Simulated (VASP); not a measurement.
CrGaO3, 5 atoms in the cell. Symmetry: Pm-3m, No. 221, cubic system. The conventional cell has a = 3.569 Å, b = 3.569 Å, c = 3.569 Å, α = 90.00°, β = 90.00°, γ = 90.00°. O (site symmetry 4/mmm) has 2 Cr at 1.78 Å as nearest neighbours. Ga (site symmetry m-3m) has 12 O at 2.52 Å as nearest neighbours. Cr (site symmetry m-3m) has 6 O at 1.78 Å as nearest neighbours. The cell was built by a generator and needn't be a form met in nature.

| Property | Result |
| --- | --- |
| Program | VASP 6.6.1 |
| Task | single point |
| Functional | r2SCAN |
| Potentials or basis | VASP PAW PBE potentials, release 64 (O, Ga_d, Cr_pv) |
| Cutoff | 520 eV |
| k mesh | 5 × 5 × 5 |
| Occupations | fermi-dirac, width 0.1 eV |
| Spin | no spin polarisation |
| Dipole correction | no |
| Further INCAR settings | ALGO = Normal; EDIFF = 1e-06; NBANDS = 30 |

Potentials or basis: VASP PAW PBE potentials, release 64 (O, Ga_d, Cr_pv).

Launch:

```console
$ cat potpaw_PBE.64/O/POTCAR potpaw_PBE.64/Ga_d/POTCAR potpaw_PBE.64/Cr_pv/POTCAR > POTCAR
$ cp INCAR.step1 INCAR
$ mpirun -np 1 vasp_std > vasp.out
$ cp INCAR.step2 INCAR
$ mpirun -np 1 vasp_std > vasp.out
```

Hardware: 1 thread of Intel(R) Xeon(R) Platinum 8259CL CPU @ 2.50GHz (Skylake/Cascade Lake), with other jobs on the host.

How long does it take, and how much memory?

Run time: 56 s on 1 thread of Intel(R) Xeon(R) Platinum 8259CL CPU @ 2.50GHz (Skylake/Cascade Lake), on a shared host, peak memory 0.17 GiB. Counts: scf iterations 10, k points 10.
